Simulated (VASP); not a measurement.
These are PBE GGA, VASP's PBE PAW potentials (set 64) (plane waves; VASP) values and carry that method's errors.

VASP input:

File KPOINTS:
```
Automatic mesh
0
Gamma
1 1 1
0.5 0.5 0.5
```

POSCAR:
```
TiSe2
1.0
  3.6312580000   0.0000000000   0.0000000000
 -1.8156290000   3.1447620000   0.0000000000
  0.0000000000   0.0000000000   6.4809300000
Ti Se
1 2
Direct
  0.0000000000   0.0000000000   0.0000000000
  0.3333330000   0.6666670000   0.2399300000
  0.6666670000   0.3333330000   0.7600700000
```

INCAR:
```
SYSTEM = TiSe2
PREC = Accurate; ENCUT = 180; LREAL = .False.
LASPH = .True.
EDIFF = 1E-6; NELM = 100; ALGO = Normal
LMAXMIX = 4
ISMEAR = 1; SIGMA = 0.136
GGA = PE
ISIF = 2
LWAVE = .False.; LCHARG = .False.
```

POTCAR, in this order: Ti_sv Se (PBE.64 set). Program: vasp_std.

The resulting files:

OSZICAR:
```
       N       E                     dE             d eps       ncg     rms          rms(c)
DAV:   1     0.736427462295E+02    0.73643E+02   -0.70644E+03    40   0.702E+02
DAV:   2    -0.198448623777E+02   -0.93488E+02   -0.93152E+02    40   0.198E+02
DAV:   3    -0.234020686589E+02   -0.35572E+01   -0.35601E+01    40   0.430E+01
DAV:   4    -0.234570870874E+02   -0.55018E-01   -0.55015E-01    56   0.515E+00
DAV:   5    -0.234574496117E+02   -0.36252E-03   -0.36252E-03    32   0.390E-01    0.156E+01
DAV:   6    -0.191361563152E+02    0.43213E+01   -0.47228E+01    32   0.445E+01    0.124E+01
DAV:   7    -0.193325766682E+02   -0.19642E+00   -0.54443E+01    40   0.285E+01    0.760E+00
DAV:   8    -0.182853564341E+02    0.10472E+01   -0.72957E+00    32   0.182E+01    0.160E+00
DAV:   9    -0.182602884095E+02    0.25068E-01   -0.19276E-01    32   0.274E+00    0.840E-01
DAV:  10    -0.182649839507E+02   -0.46955E-02   -0.67867E-02    40   0.138E+00    0.486E-01
DAV:  11    -0.182628311031E+02    0.21528E-02   -0.79072E-02    40   0.160E+00    0.294E-01
DAV:  12    -0.182616332068E+02    0.11979E-02   -0.96434E-03    40   0.629E-01    0.550E-02
DAV:  13    -0.182616485838E+02   -0.15377E-04   -0.18239E-04    32   0.109E-01    0.270E-02
DAV:  14    -0.182617062424E+02   -0.57659E-04   -0.50028E-05    48   0.400E-02    0.116E-02
DAV:  15    -0.182617259296E+02   -0.19687E-04   -0.17034E-05    48   0.201E-02    0.385E-03
DAV:  16    -0.182617352314E+02   -0.93017E-05   -0.17386E-06    24   0.828E-03    0.135E-03
DAV:  17    -0.182617360396E+02   -0.80826E-06   -0.28087E-07    16   0.360E-03
   1 F= -.18261736E+02 E0= -.18264449E+02  d E =0.813869E-02
```

**OUTCAR**
```
------------------------ aborting loop because EDIFF is reached ----------------------------------------
  FORCE on cell =-STRESS in cart. coord.  units (eV):
  Direction    XX          YY          ZZ          XY          YZ          ZX
  --------------------------------------------------------------------------------------
  Total      -11.3519044    -11.3519067    -10.1746642      0.0000000     -0.0000000      0.0000000
  in kB     -245.7520139   -245.7520646   -220.2664986      0.0000000     -0.0000000      0.0000000
  external PRESSURE =    -237.2568590 kB  Pullay stress =       0.0000000 kB
  volume of cell :       74.01
      direct lattice vectors                 reciprocal lattice vectors
     3.631258000  0.000000000  0.000000000     0.275386657  0.158994544  0.000000000
    -1.815629000  3.144762000  0.000000000     0.000000000  0.317989088  0.000000000
     0.000000000  0.000000000  6.480930000     0.000000000  0.000000000  0.154298843
  FREE ENERGIE OF THE ION-ELECTRON SYSTEM (eV)
  ---------------------------------------------------
  free  energy   TOTEN  =       -18.2617360396 eV

  energy  without entropy=      -18.2698747258  energy(sigma->0) =      -18.26444894
```
(Selected blocks of OUTCAR.)

At this cut-off the stress carries a Pulay error, which pulls relaxed volumes low.

The structure comes from a computed database's TiSe2 entry; how it stands against other phases isn't given here. The cell was not relaxed at this level. The k-mesh is coarse (spacing up to 2.00 per Å, 2π included), so the numbers may not be converged in it. The run is one of a series of settings (ENCUT = 180, ISMEAR = 1, SIGMA = 0.136, KPOINTS 1×1×1 Γ-centred mesh shifted by (0.5, 0.5, 0.5) against the base run), some of them coarse on purpose.
